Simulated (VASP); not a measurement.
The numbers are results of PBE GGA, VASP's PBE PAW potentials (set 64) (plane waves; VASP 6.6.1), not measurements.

Input for VASP

**KPOINTS**
```
K-points
0
Gamma
1 1 1
0 0 0
```

**INCAR**
```
ALGO=Fast
EDIFF=1E-6
ENCUT=400
GGA=PE
ISMEAR=0
ISPIN=2
ISYM=0
LASPH=.TRUE.
LCHARG=.FALSE.
LHYPERFINE=.TRUE.
LMAXMIX=4
LORBIT=11
LREAL=Auto
LWAVE=.FALSE.
MAGMOM=216*0.0046
NELM=100
NELMIN=4
NUPDOWN=1
PREC=Normal
SIGMA=0.05
SYSTEM=GaGe215
```

### POSCAR
```
GaGe215
17.3510930
  1.0000000163   0.0000000000   0.0000000000
  0.0000000000   1.0000000163   0.0000000000
  0.0000000000   0.0000000000   1.0000000163
Ge Ga
215 1
Cart
  0.6666468521   0.0000057347   0.0000071965
  0.7499746423   0.0833654100   0.0833611989
  0.8333245859   0.1666743962   0.0000089937
  0.9166734882   0.2500329794   0.0833254723
  0.8333262246   0.0000074081   0.1666839116
  0.9166776670   0.0833283720   0.2500311612
  0.3333402061   0.9999375724   0.9999478560
  0.4166392726   0.0832357965   0.0832282603
  0.4999751905   0.1666035927   0.9999920866
  0.5832893916   0.2499843013   0.0832993455
  0.6666887540   0.3333585488   0.0000173154
  0.7502240414   0.4166700786   0.0831165521
  0.8334258272   0.4999847455   0.9999088869
  0.9166642327   0.5833097877   0.0833232628
  0.4999708658   0.9999984680   0.1666202098
  0.5832654654   0.0833525117   0.2500180403
  0.6666327462   0.1666978678   0.1667027993
  0.7500547880   0.2499890347   0.2500223092
  0.8333202021   0.3333538139   0.1666391828
  0.9166738788   0.4166630284   0.2499933523
  0.6666861149   0.0000211187   0.3333596711
  0.7501691616   0.0831750959   0.4166835619
  0.8333349258   0.1666122570   0.3333537437
  0.9166702869   0.2499849721   0.4166701117
  0.8334050953   0.9999217598   0.4999926371
  0.9166617101   0.0833267905   0.5833051967
  0.0000000908   0.9999965405   0.0000001398
  0.0833498243   0.0833521122   0.0833500848
  0.1666933288   0.1666828114   0.9999923087
  0.2500194576   0.2500019902   0.0834703088
  0.3333361411   0.3333329363   0.0000353438
  0.4166514477   0.4166787229   0.0834727118
  0.5000036234   0.4999911360   0.0000250154
  0.5833014809   0.5833614464   0.0834349002
  0.6666349399   0.6666318160   0.9999985990
  0.7499851207   0.7499908643   0.0833516244
  0.8333321326   0.8333245362   0.9999998755
  0.9166686828   0.9166705542   0.0833523651
  0.1666942885   0.9999935815   0.1666951614
  0.2500110822   0.0834921076   0.2500074502
  0.3336446993   0.1665611691   0.1665574627
  0.4155117508   0.2503900117   0.2503696178
  0.4998892073   0.3330729310   0.1669501084
  0.5834803559   0.4173031734   0.2498119427
  0.6670666853   0.4998790537   0.1662665032
  0.7498968149   0.5833708548   0.2500451716
  0.8333345664   0.6666336136   0.1666972783
  0.9166550226   0.7500062560   0.2500227096
  0.3333342322   0.0000389049   0.3333341989
  0.4166630684   0.0835046875   0.4166698752
  0.4999233037   0.1670840344   0.3331659103
  0.5832112234   0.2500200209   0.4175360126
  0.6664686043   0.3331672047   0.3333459420
  0.7498568940   0.4167098462   0.4167132511
  0.8333065954   0.4999899721   0.3333249991
  0.9166656648   0.5833433067   0.4166655054
  0.4999998106   0.0000298016   0.4999971047
  0.5833208352   0.0834595300   0.5833341062
  0.6669383601   0.1664111411   0.4997745355
  0.7498697646   0.2500332617   0.5833552118
  0.8332978037   0.3333257941   0.4999918868
  0.9166612725   0.4166645507   0.5833399209
  0.6666347312   0.9999962835   0.6666333131
  0.7499867704   0.0833555882   0.7499889582
  0.8333396122   0.1666816911   0.6666347638
  0.9166583925   0.2500248602   0.7500079621
  0.8333313809   0.9999957021   0.8333308829
  0.9166673212   0.0833542398   0.9166685443
  0.9999306431   0.3333433104   0.9999288062
  0.0831949836   0.4166305592   0.0831958216
  0.1666275794   0.4999694859   0.0000157858
  0.2500477489   0.5833037926   0.0833351807
  0.3333524602   0.6667009799   0.0000044816
  0.4166855904   0.7501453306   0.0831835954
  0.4999933667   0.8333983101   0.9999293018
  0.5833109515   0.9166618247   0.0833256306
  0.9999924461   0.1666828939   0.1666932472
  0.0834658173   0.2500068150   0.2500178888
  0.1664393673   0.3335751170   0.1664390074
  0.2500597654   0.4158307313   0.2500824878
  0.3333457448   0.5001088035   0.1670618451
  0.4178225870   0.5829794862   0.2502619226
  0.4997090723   0.6668487856   0.1664888510
  0.5833356897   0.7498581539   0.2500088186
  0.6666349945   0.8333302508   0.1666942663
  0.7500025311   0.9166681564   0.2500224378
  0.9999460154   0.9999357300   0.3333398554
  0.0832196730   0.0832306237   0.4166389434
  0.1665348820   0.1665381619   0.3336307695
  0.2503025229   0.2503249987   0.4155787562
  0.3341873786   0.3346947541   0.3342789321
  0.4994750368   0.4986623249   0.3337733150
  0.5830305893   0.5829030570   0.4154456690
  0.6668103513   0.6668165352   0.3336513341
  0.7501380189   0.7501373709   0.4166468915
  0.8333983661   0.8333989697   0.3333367594
  0.9166711189   0.9166788970   0.4166717286
  0.1666239627   0.0000041852   0.4999701399
  0.2500326267   0.0833614167   0.5832710396
  0.3332321269   0.1671188101   0.4999686426
  0.4176746007   0.2501476623   0.5830607638
  0.4989521635   0.3340207656   0.4987046241
  0.5829025770   0.4154191263   0.5828581767
  0.6660480717   0.4999621870   0.5000221445
  0.7499426874   0.5832563513   0.5832734955
  0.8333132355   0.6666910273   0.4999742725
  0.9166751555   0.7500022517   0.5833204039
  0.3333580670   0.0000183465   0.6666882799
  0.4166861053   0.0831972474   0.7501459105
  0.4997325176   0.1664797138   0.6668671424
  0.5833467245   0.2500247351   0.7498623820
  0.6667405234   0.3336740793   0.6667416964
  0.7501010776   0.4166334680   0.7501032248
  0.8333156393   0.4999717918   0.6666994002
  0.9166723872   0.5833103100   0.7500138236
  0.4999923282   0.9999285626   0.8333974367
  0.5833050956   0.0833257583   0.9166602576
  0.6666357072   0.1666808846   0.8333402719
  0.7500063487   0.2500250334   0.9166617870
  0.8333923530   0.3333396882   0.8333938458
  0.9166676897   0.4166805392   0.9166689246
  0.0000089336   0.6666476649   0.0000075769
  0.0833595314   0.7499771371   0.0833603400
  0.1666852794   0.8333149950   0.0000064657
  0.2500200155   0.9166695509   0.0833353869
  0.0000231517   0.4999688884   0.1666349345
  0.0833516528   0.5833051455   0.2500689675
  0.1667001014   0.6666335814   0.1667006941
  0.2501013286   0.7498792914   0.2501099587
  0.3333583379   0.8332923717   0.1666566135
  0.4166743602   0.9166705204   0.2499956698
  0.0000336150   0.3333324181   0.3333355474
  0.0834783599   0.4166836938   0.4166477184
  0.1671215143   0.5001427655   0.3334117442
  0.2504136923   0.5828627091   0.4179479315
  0.3333606916   0.6659581029   0.3334038685
  0.4166663461   0.7498067612   0.4166650102
  0.5000037024   0.8332910839   0.3333246282
  0.5833418829   0.9166698545   0.4166656633
  0.9999991771   0.1666101423   0.4999772408
  0.0833040566   0.2499985041   0.5832971245
  0.1669586990   0.3331263334   0.4999278719
  0.2499266315   0.4173546497   0.5834355453
  0.3340857524   0.4986535657   0.4995498530
  0.4155792487   0.5830238057   0.5831523471
  0.4999910098   0.6659887303   0.4999169008
  0.5832446717   0.7498892944   0.5832266060
  0.6666809963   0.8332980488   0.4999778457
  0.7500026907   0.9166705543   0.5833131351
  0.0000074677   0.0000059703   0.6666467139
  0.0833603890   0.0833654250   0.7499757728
  0.1667012096   0.1666982666   0.6666327129
  0.2500455613   0.2499887721   0.7500350696
  0.3334112514   0.3331185048   0.6663885330
  0.4167014896   0.4166957686   0.7498545704
  0.5000930839   0.4999251569   0.6660996279
  0.5832955318   0.5832490389   0.7499581480
  0.6666308510   0.6666347625   0.6666328262
  0.7499759876   0.7499774339   0.7499770443
  0.8333235652   0.8333168594   0.6666459196
  0.9166678715   0.9166711235   0.7499841240
  0.1666842797   0.0000074557   0.8333259797
  0.2500284701   0.0833271840   0.9166806573
  0.3333545965   0.1666087943   0.8333382749
  0.4166706971   0.2499863628   0.9166709140
  0.4999924654   0.3333273593   0.8332955736
  0.5833402052   0.4166647433   0.9166637932
  0.6667067719   0.4999734549   0.8333241682
  0.7500156280   0.5833083434   0.9166769397
  0.8333230386   0.6666466800   0.8333244952
  0.9166666355   0.7499836504   0.9166680132
  0.0000069121   0.8333150403   0.1666856761
  0.0833342877   0.9166690714   0.2500234024
  0.0000012289   0.6667020994   0.3333524431
  0.0831984125   0.7501324050   0.4166856031
  0.1666562910   0.8332953116   0.3333554486
  0.2499950312   0.9166706999   0.4166721732
  0.0000274039   0.4999913429   0.5000038881
  0.0834410986   0.5833662973   0.5832998327
  0.1665446400   0.6667920919   0.4996736404
  0.2499957143   0.7498637974   0.5833262967
  0.3333265317   0.8332917353   0.5000056648
  0.4166624619   0.9166709244   0.5833418871
  0.0000134055   0.3333567858   0.6666906863
  0.0831243294   0.4166709108   0.7502164697
  0.1662922709   0.4998712840   0.6670396495
  0.2500336170   0.5833600299   0.7499073473
  0.3336051126   0.6668862057   0.6668802642
  0.4166494186   0.7501574111   0.7501623839
  0.4999759142   0.8332908593   0.6666733127
  0.5833159853   0.9166702620   0.7500008816
  0.0000085255   0.1666745752   0.8333233899
  0.0833267524   0.2500314288   0.9166719491
  0.1666478319   0.3333533029   0.8333122650
  0.2499927584   0.4166644160   0.9166738037
  0.3333269144   0.4999915422   0.8333088529
  0.4166640845   0.5833450530   0.9166677071
  0.4999757689   0.6666842011   0.8333084445
  0.5833185785   0.7500017022   0.9166749403
  0.6666464880   0.8333163327   0.8333238461
  0.7499831489   0.9166720597   0.9166696656
  0.9999329463   0.8333947422   0.4999955279
  0.0833272125   0.9166619821   0.5833151645
  0.9999983429   0.6666323111   0.6666350599
  0.0833495828   0.7499904952   0.7499851809
  0.1666962031   0.8333297605   0.6666353804
  0.2500232221   0.9166689566   0.7500051415
  0.9999089474   0.4999861096   0.8334218608
  0.0833212658   0.5833095587   0.9166623081
  0.1666978916   0.6666331562   0.8333340821
  0.2500231875   0.7500066028   0.9166582763
  0.3333361554   0.8334061107   0.8334056393
  0.4166698708   0.9166816329   0.9166726051
  0.0000006865   0.8333244258   0.8333321379
  0.0833515220   0.9166715875   0.9166697041
  0.4167322259   0.4170986385   0.4166124964
```

POTCAR, in this order: Ge Ga (PBE.64 set). Program: vasp_gam. Read from the step before: WAVECAR.

Output

**OSZICAR**
```
       N       E                     dE             d eps       ncg     rms          rms(c)
DAV:   1    -0.963963695342E+03   -0.96396E+03   -0.63658E-05  2928   0.134E-02    0.698E-03
RMM:   2    -0.963963681857E+03    0.13485E-04   -0.42143E-05  2326   0.448E-03    0.203E-03
RMM:   3    -0.963963682719E+03   -0.86272E-06   -0.14299E-05  2310   0.222E-03    0.195E-03
RMM:   4    -0.963963682605E+03    0.11408E-06   -0.90379E-07  1608   0.850E-04
   1 F= -.96396368E+03 E0= -.96392512E+03  d E =-.771184E-01  mag=     1.0000
```

OUTCAR:
```
------------------------ aborting loop because EDIFF is reached ----------------------------------------
  FORCE on cell =-STRESS in cart. coord.  units (eV):
  Direction    XX          YY          ZZ          XY          YZ          ZX
  --------------------------------------------------------------------------------------
  Total        6.4236284      6.3685503      6.4416368     -0.0642086     -0.0350881     -0.1452842
  in kB        1.9702006      1.9533076      1.9757240     -0.0196935     -0.0107619     -0.0445603
  external PRESSURE =       1.9664107 kB  Pullay stress =       0.0000000 kB
  volume of cell :     5223.73
      direct lattice vectors                 reciprocal lattice vectors
    17.351093282  0.000000000  0.000000000     0.057633256  0.000000000  0.000000000
     0.000000000 17.351093282  0.000000000     0.000000000  0.057633256  0.000000000
     0.000000000  0.000000000 17.351093282     0.000000000  0.000000000  0.057633256
 POSITION                                       TOTAL-FORCE (eV/Angst)
 -----------------------------------------------------------------------------------
     11.56705      0.00010      0.00012         0.001839      0.001278      0.001410
     13.01288      1.44648      1.44641        -0.000112     -0.001279      0.000104
     14.45909      2.89198      0.00016        -0.001065      0.000190      0.001085
     15.90529      4.33835      1.44579        -0.000006     -0.003695      0.002580
     14.45912      0.00013      2.89215        -0.001317      0.001117     -0.001265
     15.90536      1.44584      4.33831         0.000825     -0.000324     -0.003480
      5.78382     17.35001     17.35019        -0.002013     -0.000532      0.000810
      7.22915      1.44423      1.44410         0.001611     -0.004753     -0.002785
      8.67512      2.89075     17.35096         0.002225      0.004216      0.000340
     10.12071      4.33750      1.44533        -0.006066      0.005832      0.010512
     11.56778      5.78414      0.00030        -0.004011     -0.004145     -0.001166
     13.01721      7.22968      1.44216        -0.000736     -0.000632      0.000067
     14.46085      8.67528     17.34951         0.002837      0.003203     -0.002361
     15.90513     10.12106      1.44575         0.000569      0.002947      0.003819
      8.67504     17.35107      2.89104         0.003231      0.001848      0.004250
     10.12029      1.44626      4.33809        -0.006418      0.008895      0.006070
     11.56681      2.89239      2.89248        -0.000592     -0.001653     -0.000962
     13.01427      4.33758      4.33816        -0.010800      0.005899      0.005831
     14.45902      5.78405      2.89137         0.002970     -0.003471      0.002767
     15.90529      7.22956      4.33766        -0.000469     -0.000005      0.002105
     11.56773      0.00037      5.78415        -0.004830      0.001229     -0.003969
     13.01625      1.44318      7.22992         0.001340     -0.003449     -0.002178
     14.45927      2.89090      5.78405         0.002200      0.003567     -0.002064
     15.90523      4.33751      7.22968        -0.000157      0.003684     -0.000499
     14.46049     17.34974      8.67542         0.001152     -0.002518      0.003321
     15.90508      1.44581     10.12098        -0.001305      0.000027      0.003111
      0.00000     17.35103      0.00000         0.000482      0.000792      0.000573
      1.44621      1.44625      1.44622         0.001065      0.000052      0.001290
      2.89231      2.89213     17.35096        -0.000158      0.001304      0.001449
      4.33811      4.33781      1.44830        -0.000253     -0.000688     -0.003495
      5.78375      5.78369      0.00061         0.001104      0.001565      0.002215
      7.22936      7.22983      1.44834         0.000373     -0.000432      0.013226
      8.67561      8.67539      0.00043        -0.002939     -0.003143      0.003386
     10.12092     10.12196      1.44769         0.000000      0.000193     -0.002700
     11.56684     11.56679     17.35107         0.002003      0.002355     -0.001436
     13.01306     13.01316      1.44624        -0.001454     -0.002341      0.001092
     14.45922     14.45909     17.35109        -0.000403      0.000461      0.000522
     15.90520     15.90524      1.44625        -0.000125     -0.000935      0.000397
      2.89233     17.35098      2.89234         0.000154      0.001848      0.000116
      4.33797      1.44868      4.33790        -0.000163     -0.004377     -0.000216
      5.78910      2.89002      2.88995        -0.002261     -0.005438     -0.004147
      7.20958      4.34454      4.34419        -0.004594     -0.000114     -0.001686
      8.67362      5.77918      2.89677         0.009547      0.012804      0.023823
     10.12402      7.24067      4.33451        -0.000482      0.009139     -0.000480
     11.57434      8.67345      2.88491        -0.008343     -0.007387      0.008524
     13.01153     10.12212      4.33856         0.002231     -0.000626     -0.001082
     14.45927     11.56682      2.89238         0.001150      0.002125     -0.001412
     15.90497     13.01343      4.33817         0.000495     -0.001085     -0.002810
      5.78371      0.00068      5.78371         0.002012      0.003274      0.002233
      7.22956      1.44890      7.22968        -0.001087      0.012802     -0.001297
      8.67422      2.89909      5.78079         0.004423      0.018878      0.009940
     10.11935      4.33812      7.24471        -0.001778      0.002378      0.006385
     11.56396      5.78082      5.78392        -0.027267      0.007871     -0.001963
     13.01084      7.23037      7.23043        -0.014223     -0.000152     -0.000012
     14.45878      8.67537      5.78355        -0.003764     -0.002453      0.004244
     15.90515     10.12164      7.22960         0.000106     -0.003053      0.000169
      8.67554      0.00052      8.67550        -0.002969      0.004543     -0.002789
     10.12125      1.44811     10.12148         0.000658     -0.003169      0.000787
     11.57211      2.88742      8.67163         0.000473     -0.000369      0.000150
     13.01106      4.33835     10.12185         0.002452     -0.000303     -0.000796
     14.45863      5.78357      8.67541        -0.002895      0.002555     -0.000803
     15.90507      7.22959     10.12159        -0.000150      0.000020     -0.002118
     11.56684     17.35103     11.56682         0.001292     -0.000038      0.001698
     13.01309      1.44631     13.01313        -0.001729     -0.000669     -0.001991
     14.45935      2.89211     11.56684        -0.001004      0.001659      0.001655
     15.90503      4.33820     13.01346         0.000947     -0.003115     -0.002619
     14.45921     17.35102     14.45920        -0.000368      0.000798     -0.000269
     15.90518      1.44629     15.90520        -0.000072     -0.000949     -0.000135
     17.34989      5.78387     17.34986        -0.001907     -0.003349     -0.002099
      1.44352      7.22900      1.44354        -0.004997      0.004647     -0.004959
      2.89117      8.67502      0.00027         0.005593      0.002602      0.000857
      4.33860     10.12096      1.44596         0.005593     -0.005261      0.010533
      5.78403     11.56799      0.00008        -0.002771     -0.004341      0.000694
      7.22995     13.01584      1.44333        -0.002074      0.001760     -0.000938
      8.67543     14.46037     17.34987         0.002702      0.000592     -0.001733
     10.12108     15.90508      1.44579         0.002404     -0.000814      0.001634
     17.35096      2.89213      2.89231         0.001270      0.001221     -0.000143
      1.44822      4.33789      4.33808        -0.003580     -0.001170     -0.000375
      2.88790      5.78789      2.88790        -0.000618      0.002730     -0.000279
      4.33881      7.21512      4.33920         0.004640     -0.007198      0.004479
      5.78391      8.67743      2.89871        -0.001063     -0.006261      0.022236
      7.24968     10.11533      4.34232         0.001310      0.002437     -0.004957
      8.67050     11.57056      2.88876        -0.001200      0.003041     -0.002518
     10.12151     13.01086      4.33793        -0.000345      0.002828      0.000021
     11.56685     14.45919      2.89233         0.000899     -0.000357      0.000076
     13.01336     15.90519      4.33816        -0.002843      0.000353     -0.002497
     17.35016     17.34998      5.78381         0.000058     -0.000917     -0.002196
      1.44395      1.44414      7.22914        -0.002965     -0.005103      0.002232
      2.88956      2.88962      5.78886        -0.003214     -0.004463     -0.003688
      4.34302      4.34341      7.21075        -0.001239      0.002753     -0.003493
      5.79852      5.80732      5.80010        -0.007884     -0.016577     -0.009465
      8.66644      8.65234      5.79133        -0.004645      0.014037      0.006356
     10.11622     10.11401      7.20844         0.002363      0.003160      0.000773
     11.56989     11.57000      5.78922         0.004151      0.003414      0.000018
     13.01571     13.01570      7.22928         0.001459      0.002145      0.002162
     14.46037     14.46038      5.78376         0.000696      0.001439     -0.002067
...
```
(Selected blocks of OUTCAR.)

The supercell is sampled at Γ alone, which is coarse: total energies, pressure and levels can be off, energies of defects by several tenths of an eV.

The cell is a supercell with a defect, built from Ge (diamond): Ga_Ge.
